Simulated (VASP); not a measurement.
Method: PBE GGA, VASP's PBE PAW potentials (set 64) (plane waves; VASP 6.6.1).

A VASP calculation is set up with these files.

### KPOINTS
```
Automatic mesh
0
Gamma
7 7 6
0 0 0
```

### INCAR
```
SYSTEM = Sr(GaH)2
PREC = Accurate
ENCUT = 400
EDIFF = 1E-6
NELM = 100
ALGO = Normal
LREAL = .FALSE.
LASPH = .TRUE.
ISMEAR = 0
SIGMA = 0.05
GGA = PE
LMAXMIX = 4
LWAVE = .FALSE.
LCHARG = .FALSE.
ISIF = 2
NELECT = 37.9
```

### POSCAR
```
Sr(GaH)2
4.377360
  1.0000000000   0.0000000000   0.0000000000
 -0.5000000000   0.8660254126   0.0000000000
  0.0000000000   0.0000000000   1.0785267833
Sr Ga H
1 2 2
Cartesian
  0.0000000000   0.0000000000   0.0000000000
 -0.0000005000   0.5773505637   0.4995843913
  0.5000005000   0.2886748489   0.5789423920
 -0.0000005000   0.5773505637   0.1162975430
  0.5000005000   0.2886748489   0.9622292402
```

POTCAR, in this order: Sr_sv Ga_d H (PBE.64 set). Program: vasp_std.

The cell is charged, with a uniform compensating background.

**Question.** What does the run give for the energy per atom (σ→0)?

**Answer.** 
```
Quantity                        Value
---------------------  --------------
energy per atom (σ→0)  -3.330 eV/atom
```

### OSZICAR
```
...
DAV:   7    -0.166483057168E+02    0.12625E+00   -0.93167E-01  2338   0.557E+00    0.146E+00
DAV:   8    -0.166496650941E+02   -0.13594E-02   -0.12036E-01  2585   0.242E+00    0.861E-01
DAV:   9    -0.166484402984E+02    0.12248E-02   -0.19128E-02  2665   0.606E-01    0.167E-01
DAV:  10    -0.166485555542E+02   -0.11526E-03   -0.19451E-03  2250   0.226E-01    0.832E-02
DAV:  11    -0.166485830309E+02   -0.27477E-04   -0.10974E-04  3081   0.603E-02    0.116E-02
DAV:  12    -0.166485843681E+02   -0.13373E-05   -0.31161E-06  2132   0.108E-02    0.881E-03
DAV:  13    -0.166485845543E+02   -0.18615E-06   -0.14693E-06  1683   0.985E-03
   1 F= -.16648585E+02 E0= -.16647876E+02  d E =-.141627E-02
```

The structure comes from a computed database's Ga2SrH2 entry (P-3m1); how it stands against other phases isn't given here. The cell was not relaxed at this level. The run is one of a series of settings (ISMEAR = 0, NELECT = 37.9, SIGMA = 0.05 against the base run), some of them coarse on purpose.
